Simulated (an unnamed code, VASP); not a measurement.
## SrZrO3 in two plane-wave programs

Wanted: the spread between two codes on one cell, functional and k mesh. The cell is generated by rule, not measured, and may not be a known phase. The cell is taken from a series of runs on this material, whose earlier steps may have relaxed, scaled, displaced or heated it; both programs get it as it stands.

Main program and level: unnamed code; plane waves, with VASP 6.6.1 beside it; PBEsol.

## Step 1: Starting point

The structure is cubic, space group Pm-3m (No. 221). Conventional cell: a = 4.130 Å, b = 4.130 Å, c = 4.130 Å, α = 90.00°, β = 90.00°, γ = 90.00°. Nearest to Sr lie 12 O at 2.92 Å. Zr has 6 O at 2.06 Å nearest. O has 2 Zr at 2.06 Å and 4 Sr at 2.92 Å nearest. Farther neighbours and most contacts between anions are not listed.

Coordinates:

```cif
data_structure
_symmetry_space_group_name_H-M 'P 1'
_symmetry_Int_Tables_number 1
_cell_length_a 4.1300
_cell_length_b 4.1300
_cell_length_c 4.1300
_cell_angle_alpha 90.000
_cell_angle_beta 90.000
_cell_angle_gamma 90.000
_cell_volume 70.44
loop_
_atom_site_label
_atom_site_type_symbol
_atom_site_fract_x
_atom_site_fract_y
_atom_site_fract_z
_atom_site_occupancy
Sr1 Sr 0.00000 0.00000 0.00000 1
Zr2 Zr 0.50000 0.50000 0.50000 1
O3 O 0.50000 0.50000 0.00000 1
O4 O 0.50000 0.00000 0.50000 1
O5 O 0.00000 0.50000 0.50000 1
```

## Step 2: VASP: relaxation of cell and atoms, PBEsol, pair 1

The relaxed volume is the usual yardstick between codes: in a stiff, nearly cubic crystal its relative difference is about their pressure difference at one cell divided by the bulk modulus.

Lines of VASP's logs that name or quote its potential files are left out.

INCAR reads:

```
SYSTEM = SrZrO3
PREC = Accurate
ENCUT = 600
EDIFF = 1E-07
NELM = 120
ISMEAR = 0
SIGMA = 0.02
LREAL = .FALSE.
ALGO = Normal
GGA = PS
NBANDS = 26
LASPH = .TRUE.
LORBIT = 11
LWAVE = .FALSE.
LCHARG = .FALSE.
ISIF = 3
IBRION = 2
NSW = 80
EDIFFG = -0.005
GGA_COMPAT = .FALSE.
NELMIN = 4
EFERMI = MIDGAP
KPAR = 4
```

POSCAR reads:

```
SrZrO3
1.0
    4.1300000000      0.0000000000      0.0000000000
    0.0000000000      4.1300000000      0.0000000000
    0.0000000000      0.0000000000      4.1300000000
Sr Zr O
1 1 3
Direct
    0.0000000000      0.0000000000      0.0000000000
    0.5000000000      0.5000000000      0.5000000000
    0.5000000000      0.5000000000      0.0000000000
    0.5000000000      0.0000000000      0.5000000000
    0.0000000000      0.5000000000      0.5000000000
```

KPOINTS reads:

```
Automatic mesh
0
Gamma
6 6 6
0 0 0
```

PAW data sets: Sr_sv, Zr_sv and O (PBE family, release 64).

The run is started by

```bash
> mpirun -np 4 vasp_std
```

Numbers of over 12 decimals in the logs are rounded to 6 here.

The log of the run:

```text
[banner, memory and clock lines left out]
running    4 mpi-ranks, on    1 nodes
 distrk:  each k-point on    1 cores,    4 groups
 distr:  one band on    1 cores,    1 groups

 POSCAR found type information on POSCAR SrZrO
 POSCAR found :  3 types and       5 ions
|                                                                             |
|               ----> ADVICE to this user running VASP <----                  |
|                                                                             |
|     You enforced a specific xc type in the INCAR file but a different       |
|     [... a line on the potential file left out ...]
|     I HOPE YOU KNOW WHAT YOU ARE DOING!                                     |
|                                                                             |

 LDA part: xc-table for (Slater+PW92), standard interpolation
 POSCAR, INCAR and KPOINTS ok, starting setup
 FFT: planning ... GRIDC
 FFT: planning ... GRID_SOFT
 FFT: planning ... GRID
 WAVECAR not read
 entering main loop
       N       E                     dE             d eps       ncg     rms          rms(c)
DAV:   1     0.338282829189E+03    0.33828E+03   -0.24422E+04  1040   0.172E+03
DAV:   2    -0.273126460422E+02   -0.36560E+03   -0.35481E+03  1264   0.398E+02
DAV:   3    -0.492701139819E+02   -0.21957E+02   -0.21899E+02  1690   0.925E+01
DAV:   4    -0.498338055067E+02   -0.56369E+00   -0.56308E+00  1488   0.125E+01
DAV:   5    -0.498439247591E+02   -0.10119E-01   -0.10118E-01  1516   0.132E+00    0.325E+01
DAV:   6    -0.432842835446E+02    0.65596E+01   -0.35667E+01  1274   0.370E+01    0.171E+01
DAV:   7    -0.431913678162E+02    0.92916E-01   -0.24655E+00  1428   0.918E+00    0.109E+01
DAV:   8    -0.431545861937E+02    0.36782E-01   -0.31001E-01  1284   0.459E+00    0.117E+00
DAV:   9    -0.431477409129E+02    0.68453E-02   -0.67357E-02  1476   0.154E+00    0.623E-01
DAV:  10    -0.431481962879E+02   -0.45537E-03   -0.10986E-02  1542   0.818E-01    0.245E-01
DAV:  11    -0.431480986097E+02    0.97678E-04   -0.10069E-03  1314   0.254E-01    0.525E-02
DAV:  12    -0.431481274267E+02   -0.28817E-04   -0.10029E-04  1392   0.771E-02    0.268E-02
DAV:  13    -0.431481272722E+02    0.15457E-06   -0.74467E-06  1498   0.208E-02    0.122E-02
DAV:  14    -0.431481269362E+02    0.33592E-06   -0.17741E-06  1378   0.107E-02    0.497E-03
DAV:  15    -0.431481266775E+02    0.25878E-06   -0.35145E-07  1318   0.373E-03    0.865E-04
DAV:  16    -0.431481266795E+02   -0.19950E-08   -0.41915E-08   694   0.125E-03
   1 F= -.43148127E+02 E0= -.43148127E+02  d E =-.431481E+02
 curvature:   0.00 expect dE= 0.000E+00 dE for cont linesearch  0.000E+00
 trial: gam= 0.00000 g(F)=  0.000E+00 g(S)=  0.456E-03 ort = 0.000E+00 (trialstep = 0.100E+01)
 search vector abs. value=  0.456E-03
 bond charge predicted
       N       E                     dE             d eps       ncg     rms          rms(c)
DAV:   1    -0.431513135533E+02   -0.31869E-02   -0.95462E-02  1102   0.247E+00    0.648E-01
DAV:   2    -0.431487033993E+02    0.26102E-02   -0.12216E-02  1236   0.707E-01    0.244E-01
DAV:   3    -0.431481074609E+02    0.59594E-03   -0.15062E-03  1482   0.304E-01    0.874E-02
DAV:   4    -0.431480783354E+02    0.29125E-04   -0.53546E-04  1628   0.114E-01    0.756E-02
DAV:   5    -0.431481003756E+02   -0.22040E-04   -0.27762E-05  1734   0.295E-02    0.400E-02
DAV:   6    -0.431481089243E+02   -0.85487E-05   -0.52031E-05  1708   0.330E-02    0.594E-03
DAV:   7    -0.431481085326E+02    0.39176E-06   -0.24271E-06  1350   0.960E-03    0.230E-03
DAV:   8    -0.431481084306E+02    0.10199E-06   -0.47673E-07  1334   0.406E-03    0.465E-04
DAV:   9    -0.431481084305E+02    0.97316E-10   -0.17791E-08   572   0.972E-04
   2 F= -.43148108E+02 E0= -.43148108E+02  d E =0.182490E-04
 trial-energy change:    0.000018  1 .order    0.000018   -0.000456    0.000493
 step:   0.4806(harm=  0.4806)  dis= 0.00000  next Energy=   -43.148236 (dE=-0.110E-03)
 bond charge predicted
       N       E                     dE             d eps       ncg     rms          rms(c)
DAV:   1    -0.431491007584E+02   -0.99233E-03   -0.25771E-02  1100   0.128E+00    0.337E-01
DAV:   2    -0.431483876957E+02    0.71306E-03   -0.32837E-03  1196   0.367E-01    0.126E-01
DAV:   3    -0.431482257762E+02    0.16192E-03   -0.40198E-04  1484   0.159E-01    0.439E-02
DAV:   4    -0.431482198829E+02    0.58933E-05   -0.14323E-04  1620   0.585E-02    0.383E-02
DAV:   5    -0.431482291665E+02   -0.92836E-05   -0.72642E-06  1724   0.155E-02    0.204E-02
DAV:   6    -0.431482364890E+02   -0.73225E-05   -0.13621E-05  1696   0.168E-02    0.337E-03
DAV:   7    -0.431482367774E+02   -0.28841E-06   -0.52675E-07  1266   0.462E-03    0.104E-03
DAV:   8    -0.431482367137E+02    0.63656E-07   -0.88739E-08   688   0.188E-03
   3 F= -.43148237E+02 E0= -.43148237E+02  d E =-.110034E-03
 curvature:  -0.24 expect dE=-0.168E-08 dE for cont linesearch -0.168E-08
 trial: gam= 0.00000 g(F)=  0.182E-64 g(S)=  0.698E-08 ort =-0.178E-05 (trialstep = 0.896E+00)
 search vector abs. value=  0.708E-08
 reached required accuracy - stopping structural energy minimisation
```

From OUTCAR (step 2):

```text
ion  position               nearest neighbor table
   1  0.000  0.000  0.000-   3 2.92   4 2.92   5 2.92   4 2.92   5 2.92   3 2.92   5 2.92   5 2.92
                             3 2.92   4 2.92   4 2.92   3 2.92   2 3.58   2 3.58   2 3.58   2 3.58
   2  0.500  0.500  0.500-   3 2.06   4 2.06   5 2.06   3 2.06   4 2.06   5 2.06   1 3.58   1 3.58
                             1 3.58   1 3.58   1 3.58   1 3.58   1 3.58   1 3.58
   3  0.500  0.500  0.000-   2 2.06   2 2.06   1 2.92   1 2.92   1 2.92   1 2.92
   4  0.500  0.000  0.500-   2 2.06   2 2.06   1 2.92   1 2.92   1 2.92   1 2.92
   5  0.000  0.500  0.500-   2 2.06   2 2.06   1 2.92   1 2.92   1 2.92   1 2.92

  LATTYP: Found a simple cubic cell.
 ALAT       =     4.1300000000

 Subroutine GETGRP returns: Found 48 space group operations
 (whereof 48 operations were pure point group operations)

The static configuration has the point symmetry O_h .

 Found     20 irreducible k-points:

   k-points           NKPTS =     20   k-points in BZ     NKDIM =     20   number of bands    NBANDS=     26

   dimension x,y,z NGX =    36 NGY =   36 NGZ =   36
   dimension x,y,z NGXF=    72 NGYF=   72 NGZF=   72

   ENCUT  =  600.0 eV  44.10 Ry    6.64 a.u.   8.25  8.25  8.25*2*pi/ulx,y,z

   NELECT =      40.0000    total number of electrons

 k-points in reciprocal lattice and weights: Automatic mesh
   0.00000000  0.00000000  0.00000000       0.005
   0.16666667  0.00000000  0.00000000       0.028
   0.33333333  0.00000000  0.00000000       0.028
   0.50000000  0.00000000  0.00000000       0.014
   0.16666667  0.16666667  0.00000000       0.056
   0.33333333  0.16666667  0.00000000       0.111
   0.50000000  0.16666667  0.00000000       0.056
   0.33333333  0.33333333  0.00000000       0.056
   0.50000000  0.33333333  0.00000000       0.056
[...]
0.50000000  0.50000000  0.33333333       0.028
   0.50000000  0.50000000  0.50000000       0.005

 average (electrostatic) potential at core
       1 -35.3897       2 -77.6042       3 -69.4073       4 -69.4073       5 -69.4073

 E-fermi :   5.3377

 k-point     1 :       0.0000    0.0000    0.0000
  band No.  band energies     occupation
    ...
     16       2.6660      2.00000
     17       2.6660      2.00000
     18       3.4180      2.00000
     19       3.4180      2.00000
     20       3.4180      2.00000
     21       6.9814      0.00000
     22       6.9814      0.00000
     23       6.9814      0.00000
     24       8.1877      0.00000
     25       8.5895      0.00000
    ...

 k-point     2 :       0.1667    0.0000    0.0000
  band No.  band energies     occupation
    ...
     16       2.4054      2.00000
     17       2.4780      2.00000
     18       2.6051      2.00000
     19       3.3569      2.00000
     20       3.3569      2.00000
     21       7.0800      0.00000
     22       7.6090      0.00000
     23       7.6090      0.00000
     24       8.7446      0.00000
     25       8.9811      0.00000
    ...

 k-point     3 :       0.3333    0.0000    0.0000
  band No.  band energies     occupation
    ...
     16       1.9771      2.00000
     17       1.9771      2.00000
     18       2.1477      2.00000
     19       3.2957      2.00000
     20       3.2957      2.00000
     21       7.3058      0.00000
     22       8.8738      0.00000
     23       8.8738      0.00000
     24       9.6022      0.00000
     25       9.7949      0.00000
    ...

  Total       -0.0004912     -0.0004912     -0.0004912     -0.0000000     -0.0000000      0.0000000
  in kB       -0.0111523     -0.0111523     -0.0111523     -0.0000000     -0.0000000      0.0000000
  external PRESSURE =      -0.0111523 kB  Pullay stress =       0.0000000 kB

  energy-cutoff  :      600.00
  volume of cell :       70.57
      direct lattice vectors                 reciprocal lattice vectors
     4.132404217  0.000000000  0.000000000     0.241989880  0.000000000  0.000000000
    -0.000000000  4.132404217  0.000000000    -0.000000000  0.241989880  0.000000000
    -0.000000000 -0.000000000  4.132404217    -0.000000000 -0.000000000  0.241989880

 POSITION                                       TOTAL-FORCE (eV/Angst)
 -----------------------------------------------------------------------------------
      0.00000      0.00000      0.00000         0.000000      0.000000      0.000000
      2.06620      2.06620      2.06620        -0.000000      0.000000      0.000000
      2.06620      2.06620      0.00000         0.000000      0.000000      0.000000
      2.06620     -0.00000      2.06620         0.000000     -0.000000      0.000000
     -0.00000      2.06620      2.06620        -0.000000      0.000000      0.000000
 -----------------------------------------------------------------------------------
    total drift:                                0.000000      0.000000      0.000000

  FREE ENERGIE OF THE ION-ELECTRON SYSTEM (eV)
  ---------------------------------------------------
  free  energy   TOTEN  =       -43.1482367137 eV

  energy  without entropy=      -43.1482367137  energy(sigma->0) =      -43.14823671

 reached required accuracy - stopping structural energy minimisation

 total charge
# of ion       s       p       d       tot
------------------------------------------
    1        1.992   5.739   0.159   7.890
    2        2.214   6.104   1.493   9.811
    3        1.554   3.477   0.000   5.032
    4        1.554   3.477   0.000   5.032
    5        1.554   3.477   0.000   5.032
--------------------------------------------------
tot          8.869  22.275   1.652  32.797

[... 3 further parts left out ...]
```

CONTCAR:

```
SrZrO3
   1.00000000000000
     4.1324042167279851    0.0000000000000000    0.0000000000000000
    -0.0000000000000000    4.1324042167279851    0.0000000000000000
    -0.0000000000000000   -0.0000000000000000    4.1324042167279851
  Sr              Zr              O
     1     1     3
Direct
     0.0000000000000000    0.0000000000000000    0.0000000000000000
     0.5000000000000000    0.5000000000000000    0.5000000000000000
     0.5000000000000000    0.5000000000000000    0.0000000000000000
     0.5000000000000000    0.0000000000000000    0.5000000000000000
     0.0000000000000000    0.5000000000000000    0.5000000000000000
```

[end of part 1 of 3]

[Lines on the potential files, build, host, timing and source positions are cut from VASP's logs without a mark.]

[Logs are printed without paths, hosts, clocks, repeated set-up lines and the standing remarks that a program may print on its own settings, such as how far it seeks lower states.]

[Hosts, paths, dates, database ids (printed as entryN), source tags and the programs' standing remarks are cut or masked in the printed files.]

[VASP runs that did not converge can be left out without a line of their own.]
